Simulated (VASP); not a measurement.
Set up this calculation in VASP 6.6.1, as the native input.

```yaml
Task: relaxation of cell and atoms
Functional: PBE
Potentials_or_basis: VASP PAW PBE potentials, release 64 (Zn, Ag, Sb)
Cutoff: 600 eV
k_mesh: 6 × 6 × 6
Occupations: methfessel-paxton, width 0.2 eV
Spin: no spin polarisation
Further_INCAR_settings: ALGO = Normal; EDIFF = 1e-06; IBRION = 2; EDIFFG = -0.01; NSW = 40; ISIF = 3
```

The structure of ZnAg3Sb lies in POSCAR:

```
ZnAg3Sb
1.0
    4.7544963600      0.0000000000      0.0000000000
    0.0000000000      4.7544963600      0.0000000000
    0.0000000000      0.0000000000      4.7544963600
Zn Ag Sb
1 3 1
Direct
    0.5000000000      0.5000000000      0.5000000000
    0.0000000000      0.5000000000      0.5000000000
    0.5000000000      0.0000000000      0.5000000000
    0.5000000000      0.5000000000      0.0000000000
    0.0000000000      0.0000000000      0.0000000000
```

The cell was built by a generator and needn't be a form met in nature.

The input as run:

INCAR

```
  PREC = Accurate
  ENCUT = 600
  EDIFF = 1E-6
  ISMEAR = 1
  SIGMA = 0.2
  LREAL = False
  LASPH = True
  NELM = 60
  ALGO = Normal
  ISIF = 3
  LWAVE = False
  LCHARG = False
  GGA = PE
  IBRION = 2
  NSW = 40
  EDIFFG = -0.01
```

KPOINTS

```
regular mesh
0
Gamma
  6 6 6
```

Potentials or basis: VASP PAW PBE potentials, release 64 (Zn, Ag, Sb).

Run with:

```console
$ cat potpaw_PBE.64/Zn/POTCAR potpaw_PBE.64/Ag/POTCAR potpaw_PBE.64/Sb/POTCAR > POTCAR
$ mpirun -np 1 vasp_std > vasp.out
```

It gave:

| Item | Value |
| --- | --- |
| Relaxed volume | 22.85 Å³/atom |
| Relaxed cell | a = 4.852 Å, b = 4.852 Å, c = 4.852 Å, α = 90.00°, β = 90.00°, γ = 90.00° |
| Space group after relaxing (to 0.05 Å) | Pm-3m (No. 221) |
| Energy gained by relaxing | 16.5 meV/atom |
| Ionic steps | 3 |
| Pressure after relaxing | 0.0 GPa |
| Band gap on the k mesh | none (metal or under the smearing width) |

Wall time 4.4 min on 1 thread of AMD EPYC 7R43 64-Core Processor (Zen 3) (shared host), peak memory 0.26 GiB.
